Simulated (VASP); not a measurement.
# LiPbF3 in VASP: a series of runs

LiPbF3 is run at these levels: PBE+D3(BJ); tasks: single point.

Program: VASP 6.6.1. These are calculated values, not measurements. Logs are shortened: lines on timing, memory, paths and dates and some standing lists are left out, and cuts for length are marked.

**1. The cell of the first run**

The structure is cubic, space group Pm-3m (No. 221). Conventional cell: a = 4.871 Å, b = 4.871 Å, c = 4.871 Å, α = 90.00°, β = 90.00°, γ = 90.00°. Within 4.5 Å of Li (site symmetry m-3m) lie 12 F at 3.44 Å and 8 Pb at 4.22 Å. Within 3.2 Å of Pb (site symmetry m-3m) lie 6 F at 2.44 Å. Within 3.2 Å of F (site symmetry 4/mmm) lie 2 Pb at 2.44 Å.

**2. Single point, PBE+D3(BJ)**

The input, INCAR:

```
ALGO = Normal
EDIFF = 1E-7
ENCUT = 520
GGA = PE
ISIF = 2
ISMEAR = 0
IVDW = 12
LASPH = T
LCHARG = F
LREAL = F
LWAVE = F
NBANDS = 27
NELM = 80
PREC = Accurate
SIGMA = 0.02
```

The input, KPOINTS:

```
k-points
0
Gamma
  6 6 6
```

The input, POSCAR:

```
LiPbF3
1.0
    4.8706666162      0.0000000000      0.0000000000
    0.0000000000      4.8706666162      0.0000000000
    0.0000000000      0.0000000000      4.8706666162
Li Pb F
1 1 3
Direct
    0.0000000000      0.0000000000      0.0000000000
    0.5000000000      0.5000000000      0.5000000000
    0.0000000000      0.5000000000      0.5000000000
    0.5000000000      0.0000000000      0.5000000000
    0.5000000000      0.5000000000      0.0000000000
```

Potentials or basis: VASP PAW PBE potentials, release 64 (Li_sv, Pb_d, F).

Launch:

```sh
$ cat potpaw_PBE.64/Li_sv/POTCAR potpaw_PBE.64/Pb_d/POTCAR potpaw_PBE.64/F/POTCAR > POTCAR
$ mpirun -np 1 vasp_std > vasp.out
```

OUTCAR:

```text
EDIFF = 1E-7
   ENCUT = 520
   GGA = PE
   ISIF = 2
   ISMEAR = 0
   IVDW = 12
   LASPH = T
   LREAL = F
   NELM = 80
   PREC = Accurate
 IVDW          = 12

 ion  position               nearest neighbor table
   1  0.000  0.000  0.000-
   2  0.500  0.500  0.500-   3 2.44   4 2.44   5 2.44   5 2.44   4 2.44   3 2.44
   3  0.000  0.500  0.500-   2 2.44   2 2.44
   4  0.500  0.000  0.500-   2 2.44   2 2.44
   5  0.500  0.500  0.000-   2 2.44   2 2.44

  LATTYP: Found a simple cubic cell.
 ALAT       =     4.8706666162

  Lattice vectors:

 A1 = (   4.8706666162,   0.0000000000,   0.0000000000)
 A2 = (   0.0000000000,   4.8706666162,   0.0000000000)
 A3 = (   0.0000000000,   0.0000000000,   4.8706666162)

Analysis of symmetry for initial positions (statically):
=====================================================================
 Subroutine PRICEL returns:
 Original cell was already a primitive cell.

 Routine SETGRP: Setting up the symmetry group for a
 simple cubic supercell.

 Subroutine GETGRP returns: Found 48 space group operations
 (whereof 48 operations were pure point group operations)
 out of a pool of 48 trial point group operations.

The static configuration has the point symmetry O_h .

Analysis of symmetry for dynamics (positions and initial velocities):
=====================================================================
 Subroutine PRICEL returns:
 Original cell was already a primitive cell.

 Routine SETGRP: Setting up the symmetry group for a
 simple cubic supercell.

 Subroutine GETGRP returns: Found 48 space group operations
 (whereof 48 operations were pure point group operations)
 out of a pool of 48 trial point group operations.

The dynamic configuration has the point symmetry O_h .

 Subroutine INISYM returns: Found 48 space group operations
 (whereof 48 operations are pure point group operations),
 and found     1 'primitive' translations

----------------------------------------------------------------------------------------

                                     Primitive cell

  volume of cell :     115.5487

  direct lattice vectors                    reciprocal lattice vectors
     4.870666616  0.000000000  0.000000000     0.205310706  0.000000000  0.000000000
     0.000000000  4.870666616  0.000000000     0.000000000  0.205310706  0.000000000
     0.000000000  0.000000000  4.870666616     0.000000000  0.000000000  0.205310706

  length of vectors
     4.870666616  4.870666616  4.870666616     0.205310706  0.205310706  0.205310706

  position of ions in fractional coordinates (direct lattice)
     0.000000000  0.000000000  0.000000000
     0.500000000  0.500000000  0.500000000
     0.000000000  0.500000000  0.500000000
     0.500000000  0.000000000  0.500000000
     0.500000000  0.500000000  0.000000000

  ion indices of the primitive-cell ions
   primitive index   ion index
                 1           1
                 2           2
                 3           3
                 4           4
                 5           5

----------------------------------------------------------------------------------------

 KPOINTS: k-points

Automatic generation of k-mesh.
 Grid dimensions read from file:
 generate k-points for:    6    6    6

 Generating k-lattice:

  Cartesian coordinates                     Fractional coordinates (reciprocal lattice)
     0.034218451  0.000000000  0.000000000     0.166666667  0.000000000  0.000000000
     0.000000000  0.034218451  0.000000000     0.000000000  0.166666667  0.000000000
     0.000000000  0.000000000  0.034218451     0.000000000  0.000000000  0.166666667

  Length of vectors
     0.034218451  0.034218451  0.034218451

  Shift w.r.t. Gamma in fractional coordinates (k-lattice)
     0.000000000  0.000000000  0.000000000

 Subroutine IBZKPT returns following result:
 ===========================================

 Found     20 irreducible k-points:

 Following reciprocal coordinates:
            Coordinates               Weight
  0.000000  0.000000  0.000000      1.000000
  0.166667  0.000000  0.000000      6.000000
  0.333333  0.000000  0.000000      6.000000
  0.500000  0.000000  0.000000      3.000000
  0.166667  0.166667  0.000000     12.000000
  0.333333  0.166667  0.000000     24.000000
[... 12 lines left out ...]
  0.500000  0.500000  0.333333      6.000000
  0.500000  0.500000  0.500000      1.000000
   k-points           NKPTS =     20   k-points in BZ     NKDIM =     20   number of bands    NBANDS=     27
   number of dos      NEDOS =    301   number of ions     NIONS =      5
   total plane-waves  NPLWV =  46656
   dimension x,y,z NGX =    36 NGY =   36 NGZ =   36
   dimension x,y,z NGXF=    72 NGYF=   72 NGZF=   72
   ions per type =               1   1   3
   NGX,Y,Z   is equivalent  to a cutoff of  12.29, 12.29, 12.29 a.u.
   NGXF,Y,Z  is equivalent  to a cutoff of  24.58, 24.58, 24.58 a.u.
 SYSTEM =  unknown system
   PREC   = accura    normal or accurate (medium, high low for compatibility)
   ISTART =      0    job   : 0-new  1-cont  2-samecut
   ICHARG =      2    charge: 1-file 2-atom 10-const
   ISPIN  =      1    spin polarized calculation?
   LNONCOLLINEAR =      F non collinear calculations
   LSORBIT =      F    spin-orbit coupling
   LASPH  =      T    aspherical Exc in radial PAW
   ENCUT  =  520.0 eV  38.22 Ry    6.18 a.u.   9.06  9.06  9.06*2*pi/ulx,y,z
   NELM   =     80;   NELMIN=  2; NELMDL= -5     # of ELM steps
   EDIFF  = 0.1E-06   stopping-criterion for ELM
   LREAL  =      F    real-space projection
   EDIFFG = 0.1E-05   stopping-criterion for IOM
   NSW    =      0    number of steps for IOM
   IBRION =     -1    ionic relax: 0-MD 1-quasi-New 2-CG
   NFREE  =      0    steps in history (QN), initial steepest desc. (CG)
   ISIF   =      2    stress and relaxation
   ISYM   =      2    0-nonsym 1-usesym 2-fastsym
   POTIM  = 0.5000    time-step for ionic-motion
   TEBEG  =    0.0;   TEEND  =   0.0 temperature during run
   PSTRESS=    0.0 pullay stress
   NELECT =      38.0000    total number of electrons
   NUPDOWN=      -1.0000    fix difference up-down
   EMIN   =  10.00;   EMAX   =-10.00  energy-range for DOS
   EFERMI =   0.00;   METHOD = LEGACY
   ISMEAR =     0;   SIGMA  =   0.02  broadening in eV -4-tet -1-fermi 0-gaus
   EFERMI_NEDOS =   21; number of points for ismear=-14 and -15
   IALGO  =     38    algorithm
   IMIX   =      4    mixing-type and parameters
     AMIX     =   0.40;   BMIX     =  1.00
     AMIX_MAG =   1.60;   BMIX_MAG =  1.00
  volume/ion in A,a.u.               =      23.11       155.95
  Fermi-wavevector in a.u.,A,eV,Ry     =   1.130007  2.135403 17.373480  1.276915
  Thomas-Fermi vector in A             =   2.266702
   LORBIT       =      0    0 simple, 1 ext, 2 COOP (PROOUT), +10 PAW based schemes
   GGA     = PE    functional components
   LHFCALC =     F    Hartree Fock is set to
   AEXX    =    0.0000 exact exchange contribution
   IVDW    =    12    specifies the selected vdW correction
   LEPSILON=     F    determine dielectric tensor
   LRPA    =     F    only Hartree local field effects (RPA)
 non-spin polarized calculation
 Gauss-broadening in eV      SIGMA  =   0.02
  energy-cutoff  :      520.00
  volume of cell :      115.55
 maximum number of plane-waves:      3136
   NGX = 19   NGY = 19   NGZ = 19

 number of electron      37.9999964 magnetization

 Free energy of the ion-electron system (eV)
  ---------------------------------------------------
  ext. energy  EPLUGINS =         0.00000000
  ---------------------------------------------------
  free energy    TOTEN  =       -21.41123284 eV

  energy without entropy =      -21.41123284  energy(sigma->0) =      -21.41123284

 E-fermi :   0.9742     XC(G=0):  -7.0212

 val. band max:        0.7070337912   @ k =   0.5000   0.5000   0.5000
 cond. band min:       2.8547247986   @ k =   0.0000   0.0000   0.0000
 fundamental gap:      2.1476910074
 Fermi energy:         0.9741731031

 k-point     1 :       0.0000    0.0000    0.0000
  band No.  band energies     occupation
      1     -48.4154      2.00000
      2     -21.5189      2.00000
      3     -21.3935      2.00000
      4     -21.3935      2.00000
      5     -15.1348      2.00000
      6     -15.1348      2.00000
[... 19 lines left out ...]
     26       8.6371      0.00000
     27       8.6697      0.00000

 k-point     2 :       0.1667    0.0000    0.0000
  band No.  band energies     occupation
      1     -48.4154      2.00000
      2     -21.5064      2.00000
      3     -21.3927      2.00000
      4     -21.3861      2.00000
      5     -15.1365      2.00000
      6     -15.1365      2.00000
[... 19 lines left out ...]
     26       8.1420      0.00000
     27       8.8509      0.00000

 k-point     3 :       0.3333    0.0000    0.0000
  band No.  band energies     occupation
      1     -48.4154      2.00000
      2     -21.4851      2.00000
      3     -21.3924      2.00000
      4     -21.3677      2.00000
      5     -15.1400      2.00000
      6     -15.1400      2.00000
[... 19 lines left out ...]
     26       7.3969      0.00000
     27       9.2763      0.00000

 k-point     4 :       0.5000    0.0000    0.0000
  band No.  band energies     occupation
      1     -48.4154      2.00000
      2     -21.4762      2.00000
      3     -21.3923      2.00000
      4     -21.3558      2.00000
      5     -15.1417      2.00000
      6     -15.1417      2.00000
[... 19 lines left out ...]
     26       6.8143      0.00000
     27       9.5390      0.00000
[... 396 lines left out ...]
      4     -21.3545      2.00000
      5     -15.1883      2.00000
      6     -15.1471      2.00000
[... 19 lines left out ...]
     26       6.5267      0.00000
     27      11.3133      0.00000

 k-point    19 :       0.5000    0.5000    0.3333
  band No.  band energies     occupation
      1     -48.4154      2.00000
      2     -21.3744      2.00000
      3     -21.3544      2.00000
      4     -21.3544      2.00000
      5     -15.2126      2.00000
      6     -15.1634      2.00000
[... 19 lines left out ...]
     26       6.1131      0.00000
     27      12.0334      0.00000

 k-point    20 :       0.5000    0.5000    0.5000
  band No.  band energies     occupation
      1     -48.4154      2.00000
      2     -21.3540      2.00000
      3     -21.3540      2.00000
      4     -21.3540      2.00000
      5     -15.2126      2.00000
      6     -15.2126      2.00000
[... 19 lines left out ...]
     26       5.7889      0.00000
     27      12.6930      0.00000

------------------------ aborting loop because EDIFF is reached ----------------------------------------

 Edisp (eV)   -0.77738

 E8    (eV) :    -0.3260

  FORCE on cell =-STRESS in cart. coord.  units (eV):
  Direction    XX          YY          ZZ          XY          YZ          ZX
  --------------------------------------------------------------------------------------
  -------------------------------------------------------------------------------------
  Total      -0.11737    -0.11737    -0.11737    -0.00000     0.00000     0.00000
  in kB      -1.62743    -1.62743    -1.62743    -0.00000     0.00000     0.00000
  external pressure =       -1.63 kB  Pullay stress =        0.00 kB

 VOLUME and BASIS-vectors are now :
 -----------------------------------------------------------------------------
  energy-cutoff  :      520.00
  volume of cell :      115.55
      direct lattice vectors                 reciprocal lattice vectors
     4.870666616  0.000000000  0.000000000     0.205310706  0.000000000  0.000000000
     0.000000000  4.870666616  0.000000000     0.000000000  0.205310706  0.000000000
     0.000000000  0.000000000  4.870666616     0.000000000  0.000000000  0.205310706

 POSITION                                       TOTAL-FORCE (eV/Angst)
 -----------------------------------------------------------------------------------
      0.00000      0.00000      0.00000         0.000000      0.000000      0.000000
      2.43533      2.43533      2.43533         0.000000      0.000000      0.000000
      0.00000      2.43533      2.43533         0.000000      0.000000      0.000000
      2.43533      0.00000      2.43533         0.000000      0.000000      0.000000
      2.43533      2.43533      0.00000         0.000000      0.000000      0.000000
 -----------------------------------------------------------------------------------
    total drift:                                0.000000      0.000000      0.000000

  FREE ENERGIE OF THE ION-ELECTRON SYSTEM (eV)
  ---------------------------------------------------
  free  energy   TOTEN  =       -22.1886161827 eV

  energy  without entropy=      -22.1886161827  energy(sigma->0) =      -22.18861618
```

Wall time 31 s (1 thread of Intel Xeon 6975P-C (Granite Rapids), shared host); peak memory 0.23 GiB.

What came out:

| Property | Result |
| --- | --- |
| Free energy | -22.1886 eV |
| Band gap on the k mesh | 2.15 eV (least direct gap 3.45 eV) |
| Dispersion energy per atom | -0.155 eV |

Caveat: the cutoff is under 1.25 times the usual one of these potentials, so pressure, stress and relaxed cells hold a basis-set (Pulay) error; spin-orbit coupling is left out, which moves the levels of the heavy elements.

**3. Single point, PBE+D3(BJ) (atoms displaced along a vibrational mode)**

The input, INCAR:

```
SYSTEM = LiPbF3
ALGO = Normal
EDIFF = 1E-7
ENCUT = 520
GGA = PE
ISIF = 2
ISMEAR = 0
IVDW = 12
LASPH = .True.
LCHARG = .True.
LELF = .True.
LREAL = .False.
LVHAR = .True.
LWAVE = .False.
NBANDS = 27
NELM = 100
PREC = Accurate
SIGMA = 0.02
```

The input, KPOINTS:

```
k-points
0
Gamma
  6 6 6
  0 0 0
```

The input, POSCAR:

```
LiPbF3
1.0
    4.8706666162      0.0000000000      0.0000000000
    0.0000000000      4.8706666162      0.0000000000
    0.0000000000      0.0000000000      4.8706666162
Li Pb F
1 1 3
Direct
    0.0000000000      0.0082124282      0.0000000000
    0.5000000000      0.5000823196      0.5000000000
    0.0000000000      0.4978523247      0.5000000000
    0.5000000000      0.0003976091      0.5000000000
    0.5000000000      0.4978523247      0.0000000000
```

Potentials or basis: VASP PAW PBE potentials, release 64 (Li_sv, Pb_d, F).

Launch:

```sh
$ cat potpaw_PBE.64/Li_sv/POTCAR potpaw_PBE.64/Pb_d/POTCAR potpaw_PBE.64/F/POTCAR > POTCAR
$ mpirun -np 1 vasp_std > vasp.out
```

Run time: 52 s. Hardware: 1 thread of Intel Xeon 6975P-C (Granite Rapids), shared host; peak memory 0.28 GiB.

Results (log left out):

```yaml
Free_energy: -22.1885 eV
Largest_force: 0.045 eV/Å
Band_gap_on_the_k_mesh: 2.15 eV (least direct gap 3.45 eV)
Dispersion_energy_per_atom: -0.155 eV
```

Forces in eV/Å, atoms in the order of the input:
```
Li   0.000 -0.015  0.000
Pb   0.000  0.045  0.000
F    0.000 -0.017  0.000
F    0.000  0.004  0.000
F    0.000 -0.017  0.000
```

Levels at points of the mesh, in eV from the valence-band top:
| k point | band 15 | band 16 | band 17 | band 18 | band 19 | band 20 | band 21 | band 22 | band 23 | band 24 |
| --- | --- | --- | --- | --- | --- | --- | --- | --- | --- | --- |
| (0.00, 0.00, 0.00) | -3.40 | -3.40 | -3.35 | -3.34 | -3.34 | 2.15 | 5.47 | 5.47 | 5.47 | 7.84 |
| (0.50, 0.00, 0.00) | -3.42 | -3.40 | -3.36 | -3.36 | -1.92 | 2.34 | 4.14 | 5.88 | 6.08 | 6.08 |
| (0.00, 0.50, 0.00) | -3.42 | -3.40 | -3.36 | -3.36 | -1.92 | 2.34 | 4.14 | 5.88 | 6.07 | 6.07 |
| (0.50, 0.50, 0.00) | -3.43 | -3.41 | -3.41 | -3.09 | -0.88 | 3.02 | 3.02 | 3.69 | 5.94 | 6.13 |
| (0.50, 0.00, 0.50) | -3.43 | -3.41 | -3.41 | -3.09 | -0.88 | 3.02 | 3.02 | 3.69 | 5.94 | 6.13 |
| (0.50, 0.50, 0.50) | -3.42 | -3.09 | -3.09 | -3.09 | 0.00 | 3.45 | 3.45 | 3.45 | 3.87 | 5.08 |

Caveat: the cell differs from its parent crystal (atoms displaced along a vibrational mode); the cutoff is under 1.25 times the usual one of these potentials, so pressure, stress and relaxed cells hold a basis-set (Pulay) error; spin-orbit coupling is left out, which moves the levels of the heavy elements. A k mesh can miss the band edges.
